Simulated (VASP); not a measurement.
All values below come from vdW-DF2, VASP's PBE PAW potentials (set 64) (plane waves; VASP 6.6.1).

A VASP calculation is set up with these files.

**POSCAR**
```
Li2S
1.0
  0.0000000000   2.8763653245   2.8763653245
  2.8763653245   0.0000000000   2.8763653245
  2.8763653245   2.8763653245   0.0000000000
Li S
2 1
Cart
  1.4381826623   1.4381826623   1.4381826623
  4.3145479868   4.3145479868   4.3145479868
  0.0000000000   0.0000000000   0.0000000000
```

### INCAR
```
! general
SYSTEM  =Li2S
PREC    =Accurate
ENCUT   =520
LREAL   =.FALSE.
LASPH   =.TRUE.

! electronic loop
EDIFF   =1E-6
NELM    =100
ALGO    =Normal

! smearing
ISMEAR  =0
SIGMA   =0.05

! functional
GGA     =ML
LUSE_VDW=.TRUE.
AGGAC   =0.0
ZAB_VDW =-1.8867

! ions
IBRION  =2
NSW     =60
ISIF    =3
EDIFFG  =-0.02

! output
LWAVE   =.FALSE.
LCHARG  =.FALSE.
```

**KPOINTS**
```
Automatic mesh
0
Gamma
6 6 6
0 0 0
```

POTCAR, in this order: Li_sv S (PBE.64 set). Program: vasp_std.

Output

File OUTCAR:
```
 ion  position               nearest neighbor table
   1  0.250  0.250  0.250-   3 2.49   3 2.49   3 2.49   3 2.49
   2  0.750  0.750  0.750-   3 2.49   3 2.49   3 2.49   3 2.49
   3  0.000  0.000  0.000-   2 2.49   2 2.49   2 2.49   1 2.49   2 2.49   1 2.49   1 2.49   1 2.49
  LATTYP: Found a face centered cubic cell.
 ALAT       =     5.7527306490
 Subroutine PRICEL returns:
 Original cell was already a primitive cell.
 Subroutine GETGRP returns: Found 48 space group operations
The static configuration has the point symmetry O_h .
The dynamic configuration has the point symmetry O_h .
 Subroutine INISYM returns: Found 48 space group operations
 Subroutine IBZKPT returns following result:
 Found     16 irreducible k-points:

 Following reciprocal coordinates:
            Coordinates               Weight
  0.000000  0.000000  0.000000      1.000000
  0.166667  0.000000  0.000000      8.000000
  0.333333  0.000000  0.000000      8.000000
  0.500000  0.000000  0.000000      4.000000
  0.166667  0.166667  0.000000      6.000000
  0.333333  0.166667  0.000000     24.000000
  0.500000  0.166667  0.000000     24.000000
 -0.333333  0.166667  0.000000     24.000000
...
```

OSZICAR:
```
       N       E                     dE             d eps       ncg     rms          rms(c)
DAV:   1     0.411021210280E+02    0.41102E+02   -0.56344E+03   320   0.117E+03
DAV:   2    -0.346091647734E+01   -0.44563E+02   -0.43499E+02   420   0.184E+02
DAV:   3    -0.930675045865E+01   -0.58458E+01   -0.58260E+01   566   0.573E+01
DAV:   4    -0.955276228242E+01   -0.24601E+00   -0.24586E+00   482   0.141E+01
DAV:   5    -0.956038942524E+01   -0.76271E-02   -0.76268E-02   516   0.207E+00    0.350E+00
DAV:   6    -0.909124357413E+01    0.46915E+00   -0.12764E+00   344   0.517E+00    0.281E+00
DAV:   7    -0.908667649189E+01    0.45671E-02   -0.30214E-01   432   0.299E+00    0.237E+00
DAV:   8    -0.909712645162E+01   -0.10450E-01   -0.52227E-02   344   0.214E+00    0.635E-01
DAV:   9    -0.909582239680E+01    0.13041E-02   -0.75611E-03   474   0.487E-01    0.150E-01
DAV:  10    -0.909571121651E+01    0.11118E-03   -0.70928E-04   344   0.288E-01    0.107E-01
DAV:  11    -0.909572210096E+01   -0.10884E-04   -0.28651E-05   480   0.585E-02    0.490E-02
DAV:  12    -0.909572337153E+01   -0.12706E-05   -0.16339E-05   378   0.270E-02    0.959E-03
DAV:  13    -0.909572273944E+01    0.63209E-06   -0.17208E-06   384   0.958E-03
   1 F= -.90957227E+01 E0= -.90957227E+01  d E =-.909572E+01
```

**OUTCAR**
```
------------------------ aborting loop because EDIFF is reached ----------------------------------------
  FORCE on cell =-STRESS in cart. coord.  units (eV):
  Direction    XX          YY          ZZ          XY          YZ          ZX
  --------------------------------------------------------------------------------------
  Total        0.0048648      0.0048648      0.0048648      0.0000000      0.0000000      0.0000000
  in kB        0.1637636      0.1637636      0.1637636      0.0000000      0.0000000      0.0000000
  external PRESSURE =       0.1637636 kB  Pullay stress =       0.0000000 kB
  volume of cell :       47.60
      direct lattice vectors                 reciprocal lattice vectors
     0.000000000  2.876365325  2.876365325    -0.173830492  0.173830492  0.173830492
     2.876365325  0.000000000  2.876365325     0.173830492 -0.173830492  0.173830492
     2.876365325  2.876365325  0.000000000     0.173830492  0.173830492 -0.173830492
 POSITION                                       TOTAL-FORCE (eV/Angst)
 -----------------------------------------------------------------------------------
      1.43818      1.43818      1.43818         0.000000     -0.000000      0.000000
      4.31455      4.31455      4.31455        -0.000000      0.000000     -0.000000
      0.00000      0.00000      0.00000        -0.000000      0.000000      0.000000
 -----------------------------------------------------------------------------------
    total drift:                                0.000000     -0.000000      0.000000
  FREE ENERGIE OF THE ION-ELECTRON SYSTEM (eV)
  ---------------------------------------------------
  free  energy   TOTEN  =        -9.0957227394 eV

  energy  without entropy=       -9.0957227394  energy(sigma->0) =       -9.09572274

 reached required accuracy - stopping structural energy minimisation
```
(Selected blocks of OUTCAR.)

The compound is Li2S in the antifluorite structure. It was relaxed first. The start is the result of an earlier pass.
